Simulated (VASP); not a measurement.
All values below come from PBE GGA, VASP's PBE PAW potentials (set 64) (plane waves; VASP).

A VASP calculation is set up with these files.

KPOINTS:
```
Automatic mesh
0
Gamma
5 5 4
0 0 0
```

**INCAR**
```
# general
SYSTEM  = SnO
PREC    = Accurate
ENCUT   = 750
LREAL   = .FALSE.
LASPH   = .TRUE.

# electronic loop
EDIFF   = 1E-6
NELM    = 100
ALGO    = Normal
LMAXMIX = 4

# smearing
ISMEAR  = 0
SIGMA   = 0.05

# functional
GGA     = PE

# ions
ISIF    = 2

# output
LWAVE   = .FALSE.
LCHARG  = .FALSE.
```

**POSCAR**
```
SnO
1
    3.8949140000     0.0000000000     0.0000000000
    0.0000000000     3.8188920000     0.0000000000
    0.0000000000     0.0000000000     4.7291480000
Sn O
2 2
Direct
  0.5000000000   0.0000000000   0.7620000000
  0.0000000000   0.5000000000   0.2380000000
  0.5000000000   0.5000000000   0.0000000000
  0.0076060000   0.0000000000   0.0000000000
```

POTCAR, in this order: Sn_d O (PBE.64 set). Program: vasp_std.

**Question.** Estimate the energy per atom (σ→0), pressure, largest force.

**Answer.** 
```
Quantity                                Value
---------------------  ----------------------
energy per atom (σ→0)  -547.1 kJ/mol of atoms
pressure                            34.4 kbar
largest force                      0.538 eV/Å
```

OSZICAR:
```
...
DAV:   9    -0.226787046320E+02    0.23082E-01   -0.18195E-01  2432   0.412E+00    0.265E-01
DAV:  10    -0.226808321434E+02   -0.21275E-02   -0.19569E-02  2192   0.124E+00    0.194E-01
DAV:  11    -0.226800164791E+02    0.81566E-03   -0.58936E-03  2480   0.741E-01    0.275E-02
DAV:  12    -0.226800967092E+02   -0.80230E-04   -0.68173E-04  1672   0.163E-01    0.475E-02
DAV:  13    -0.226800741613E+02    0.22548E-04   -0.12732E-04  2416   0.131E-01    0.724E-03
DAV:  14    -0.226800746555E+02   -0.49424E-06   -0.12071E-05  1760   0.254E-02    0.488E-03
DAV:  15    -0.226800748631E+02   -0.20758E-06   -0.96097E-07  1376   0.108E-02
   1 F= -.22680075E+02 E0= -.22680075E+02  d E =-.141248E-14
```

The compound is SnO in a distorted litharge structure: the tetragonal cell is strained so that a and b differ, and one O atom is shifted off its ideal site along a. The cell was not relaxed at this level. The run is one of a series of settings (ENCUT = 750 against the base run), some of them coarse on purpose.
